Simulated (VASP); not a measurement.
Computed with PBE GGA, VASP's PBE PAW potentials (set 64) (plane waves; VASP).

Input for VASP

File POSCAR:
```
NbAs
6.3021490
 -0.2710954628   0.2710954628   0.9235878111
  0.2710954628  -0.2710954628   0.9235878111
  0.2710954628   0.2710954628  -0.9235878111
Nb As
2 2
Cartesian
 -0.0000000000   0.0000000000   1.3848645074
  0.2710954628   0.0000000000   0.9230706019
  0.0000000000  -0.0000000000   0.3089955381
  0.0000000000   0.2710954628   0.7707894436
```

### KPOINTS
```
Automatic mesh
0
Gamma
3 3 3
0 0 0
```

INCAR:
```
! general
SYSTEM   =  NbAs
PREC     =  Accurate
ENCUT    =  300
LREAL    =  .FALSE.   ! projection in real space or not
LASPH    =  .TRUE.   ! aspherical one-centre terms

! electronic loop
EDIFF    =  1E-6   ! SCF stop (eV)
NELM     =  100   ! most electronic steps
ALGO     =  Normal   ! blocked Davidson
LMAXMIX  =  4   ! l cut-off of mixed one-centre charges

! smearing
ISMEAR   =  0
SIGMA    =  0.1   ! width (eV)

! functional
GGA      =  PE

! ions
ISIF     =  2   ! forces and stress, cell fixed

! output
LWAVE    =  .FALSE.
LCHARG   =  .FALSE.
```

POTCAR, in this order: Nb_sv As (PBE.64 set). Program: vasp_std.

The run wrote:

File OUTCAR:
```
 ion  position               nearest neighbor table
   1  0.750  0.750  0.000-   4 2.59   4 2.59   3 2.60   3 2.60   3 2.60   3 2.60
   2  0.500  1.000  0.500-   3 2.59   3 2.59   4 2.60   4 2.60   4 2.60   4 2.60
   3  0.167  0.167  0.000-   2 2.59   2 2.59   1 2.60   1 2.60   1 2.60   1 2.60
   4  0.917  0.417  0.500-   1 2.59   1 2.59   2 2.60   2 2.60   2 2.60   2 2.60
  LATTYP: Found a body centered tetragonal cell.
 ALAT       =     3.4169680000
 C/A-ratio  =     3.4068729938
 Subroutine PRICEL returns:
 Original cell was already a primitive cell.
 Subroutine GETGRP returns: Found  8 space group operations
The static configuration has the point symmetry C_2v.
 The point group associated with its full space group is C_4v.
The dynamic configuration has the point symmetry C_2v.
 Subroutine INISYM returns: Found  8 space group operations
 Subroutine IBZKPT returns following result:
 Found      6 irreducible k-points:

 Following reciprocal coordinates:
            Coordinates               Weight
  0.000000  0.000000  0.000000      1.000000
  0.333333 -0.000000  0.000000      8.000000
  0.333333  0.333333  0.000000      8.000000
 -0.333333  0.333333  0.000000      4.000000
 -0.333333  0.333333  0.333333      4.000000
...
```

File OSZICAR:
```
       N       E                     dE             d eps       ncg     rms          rms(c)
DAV:   1     0.239382498737E+03    0.23938E+03   -0.15100E+04   280   0.109E+03
DAV:   2    -0.117626487295E+02   -0.25115E+03   -0.24673E+03   338   0.418E+02
DAV:   3    -0.334193844816E+02   -0.21657E+02   -0.21536E+02   504   0.906E+01
DAV:   4    -0.341058511015E+02   -0.68647E+00   -0.68575E+00   368   0.158E+01
DAV:   5    -0.341364695746E+02   -0.30618E-01   -0.30614E-01   448   0.337E+00    0.118E+01
DAV:   6    -0.322392293357E+02    0.18972E+01   -0.99396E+00   384   0.195E+01    0.350E+00
DAV:   7    -0.322403457803E+02   -0.11164E-02   -0.45130E-01   448   0.355E+00    0.208E+00
DAV:   8    -0.322303132853E+02    0.10032E-01   -0.52489E-02   360   0.145E+00    0.321E-01
DAV:   9    -0.322300309979E+02    0.28229E-03   -0.79544E-03   424   0.565E-01    0.204E-01
DAV:  10    -0.322301410061E+02   -0.11001E-03   -0.53719E-04   330   0.229E-01    0.232E-02
DAV:  11    -0.322301166643E+02    0.24342E-04   -0.14850E-04   504   0.620E-02    0.124E-02
DAV:  12    -0.322301131092E+02    0.35551E-05   -0.60017E-06   330   0.215E-02    0.532E-03
DAV:  13    -0.322301121604E+02    0.94882E-06   -0.90361E-07   240   0.790E-03
   1 F= -.32230112E+02 E0= -.32229643E+02  d E =-.937641E-03
```

### OUTCAR
```
------------------------ aborting loop because EDIFF is reached ----------------------------------------
  FORCE on cell =-STRESS in cart. coord.  units (eV):
  Direction    XX          YY          ZZ          XY          YZ          ZX
  --------------------------------------------------------------------------------------
  Total        3.7163599      3.7163599      3.2499968      0.0000000      0.0000000      0.0000000
  in kB       87.6152416     87.6152416     76.6204741      0.0000000      0.0000000      0.0000000
  external PRESSURE =      83.9503191 kB  Pullay stress =       0.0000000 kB
  volume of cell :       67.96
      direct lattice vectors                 reciprocal lattice vectors
    -1.708484000  1.708484000  5.820588000     0.000000000  0.292657116  0.085901974
     1.708484000 -1.708484000  5.820588000     0.292657116  0.000000000  0.085901974
     1.708484000  1.708484000 -5.820588000     0.292657116  0.292657116  0.000000000
 POSITION                                       TOTAL-FORCE (eV/Angst)
 -----------------------------------------------------------------------------------
      0.00000      0.00000      8.72762         0.000000      0.000000     -0.044361
      1.70848     -0.00000      5.81733        -0.000000     -0.000000     -0.044361
      0.00000      0.00000      1.94734        -0.000000      0.000000      0.044361
      0.00000      1.70848      4.85763         0.000000     -0.000000      0.044361
 -----------------------------------------------------------------------------------
    total drift:                               -0.000000     -0.000000     -0.000029
  FREE ENERGIE OF THE ION-ELECTRON SYSTEM (eV)
  ---------------------------------------------------
  free  energy   TOTEN  =       -32.2301121604 eV

  energy  without entropy=      -32.2291745190  energy(sigma->0) =      -32.22964334
```
(Selected blocks of OUTCAR.)

### OUTCAR
```
 val. band max:        9.6903297625   @ k =  -0.3333   0.3333   0.3333

 cond. band min:      10.0583524806   @ k =   0.3333  -0.0000   0.0000


 Fermi energy:         9.8692997896

 k-point     1 :       0.0000    0.0000    0.0000
  band No.  band energies     occupation
      1     -45.1272      2.00000
      2     -45.0960      2.00000
      3     -21.3826      2.00000
      4     -21.2719      2.00000
      5     -21.2719      2.00000
      6     -21.0919      2.00000
      7     -21.0919      2.00000
      8     -21.0482      2.00000
      9      -3.3767      2.00000
     10      -1.0605      2.00000
     11       3.6646      2.00000
     12       7.0244      2.00000
     13       7.7296      2.00000
     14       7.7296      2.00000
     15       7.7951      2.00000
     16       8.1476      2.00000
     17       8.5725      2.00000
     18       8.5725      2.00000
     19      10.6849      0.00000
     20      11.2550      0.00000
     21      12.4500      0.00000
     22      13.0699      0.00000

 k-point     2 :       0.3333   -0.0000    0.0000
  band No.  band energies     occupation
      1     -45.1116      2.00000
      2     -45.0912      2.00000
      3     -21.4619      2.00000
      4     -21.3077      2.00000
      5     -21.2557      2.00000
      6     -21.2389      2.00000
      7     -21.0795      2.00000
      8     -21.0720      2.00000
      9      -2.0615      2.00000
     10      -0.9380      2.00000
     11       4.1480      2.00000
     12       4.9044      2.00000
     13       6.3056      2.00000
     14       6.9793      2.00000
     15       7.8929      2.00000
     16       8.2025      2.00000
     17       8.4076      2.00000
     18       9.6488      1.99818
     19      10.0584      0.00750
     20      11.0548      0.00000
     21      11.4770      0.00000
     22      12.2845      0.00000

 k-point     3 :       0.3333    0.3333    0.0000
  band No.  band energies     occupation
      1     -45.0949      2.00000
...
```

At this cut-off the stress carries a Pulay error, which pulls relaxed volumes low.

The structure comes from a computed database's NbAs entry; how it stands against other phases isn't given here. The cell was scaled and not relaxed at this level; it is under compression (about 8.4 GPa in this run). The k-mesh is coarse (spacing up to 0.87 per Å, 2π included), so the numbers may not be converged in it. NbAs is a semimetal: the apparent gap between the printed band edges arises because this mesh misses the points where the bands cross. The run is one of a series of settings (KPOINTS 3×3×3 Γ-centred mesh against the base run), some of them coarse on purpose.
